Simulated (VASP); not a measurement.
Data:

```
CELL_PARAMETERS angstrom
      4.51769     2.46003     2.46003
      2.46003     4.51769     2.46003
      2.46003     2.46003     4.51769
ATOMIC_POSITIONS crystal
  Fe 0.00000 0.00000 0.00000
  Fe 0.50000 0.50000 0.50000
  O  0.25000 0.25000 0.25000
  O  0.75000 0.75000 0.75000
```
Starting moments (μB, in the order of the record's atoms Fe Fe O O): 3.4 -3.4 0.0 0.0.

Level of theory: revPBE GGA, VASP's PBE PAW potentials (set 64) (plane waves; VASP). Settings: 520 eV cut-off, 14×14×14 Γ-centred mesh, tetrahedra with Blöchl corrections, potentials Fe O.

Q: Predict the cell moment, energy per atom (σ→0), band gap (on the k-mesh) with the smallest direct gap where there is one.

A: 
* **band gap (on the k-mesh)**: none (metal, semimetal or under 0.01 eV)
* **cell moment**: 0.00 μB
* **energy per atom (σ→0)**: -7135 meV/atom

Q: Give the moment on each site (PAW-sphere projection).

A: 
```csv
site,moment (μB)
Fe1,3.44
Fe2,-3.44
O3,0.00
O4,0.00
```

The compound is FeO in the rock salt, AFM-II order structure. It was relaxed first.
